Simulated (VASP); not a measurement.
OSZICAR of a VASP run on C (diamond):

OSZICAR:
```
       N       E                     dE             d eps       ncg     rms          rms(c)
DAV:   1    -0.335407754054E+01   -0.33541E+01   -0.51408E+03  1384   0.101E+03
DAV:   2    -0.217113445583E+02   -0.18357E+02   -0.17443E+02  2096   0.113E+02
DAV:   3    -0.218346284956E+02   -0.12328E+00   -0.12328E+00  1464   0.120E+01
DAV:   4    -0.218348049660E+02   -0.17647E-03   -0.17647E-03  1944   0.474E-01
DAV:   5    -0.218348049968E+02   -0.30767E-07   -0.30767E-07  1464   0.475E-03    0.495E+00
DAV:   6    -0.193610683366E+02    0.24737E+01   -0.31488E-01  1640   0.611E+00    0.410E+00
DAV:   7    -0.222147067264E+02   -0.28536E+01   -0.13556E+00  1592   0.874E+00    0.105E+00
DAV:   8    -0.194106620411E+02    0.28040E+01   -0.41276E-01  1480   0.564E+00    0.104E+00
DAV:   9    -0.195560619385E+02   -0.14540E+00   -0.25321E-02  1480   0.210E+00    0.162E-01
DAV:  10    -0.195664280372E+02   -0.10366E-01   -0.75533E-03  1720   0.995E-01    0.158E-01
DAV:  11    -0.195657401566E+02    0.68788E-03   -0.11697E-04  1360   0.122E-01    0.139E-01
DAV:  12    -0.195680010430E+02   -0.22609E-02   -0.50080E-04  1344   0.291E-01    0.217E-02
DAV:  13    -0.195680421534E+02   -0.41110E-04   -0.12124E-05  1848   0.490E-02    0.155E-02
DAV:  14    -0.195680434819E+02   -0.13285E-05   -0.79172E-07  1360   0.107E-02    0.202E-02
DAV:  15    -0.195680427880E+02    0.69398E-06   -0.10230E-06  1640   0.113E-02    0.346E-03
DAV:  16    -0.195680430470E+02   -0.25908E-06   -0.80334E-08  1072   0.321E-03    0.355E-04
DAV:  17    -0.195680431899E+02   -0.14283E-06   -0.64559E-09   672   0.115E-03    0.194E-04
DAV:  18    -0.195680432097E+02   -0.19791E-07   -0.47143E-09   672   0.864E-04
   1 F= -.19568043E+02 E0= -.19568043E+02  d E =-.122519E-14
```

Task: Which electronic solver shows in the log?

Result: It is blocked Davidson (ALGO = Normal, or the opening steps of other solvers). The INCAR had ALGO = Normal.

Task: Can the final energy be trusted as converged?

Result: The run converged. It stopped with EDIFF = 1E-7, NELM = 100 (r2SCAN+rVV10, plane waves, VASP's PBE PAW potentials (set 64)).

The compound is C in the diamond structure. This cell is one point of a volume scan, at 1.03 of the reference volume.
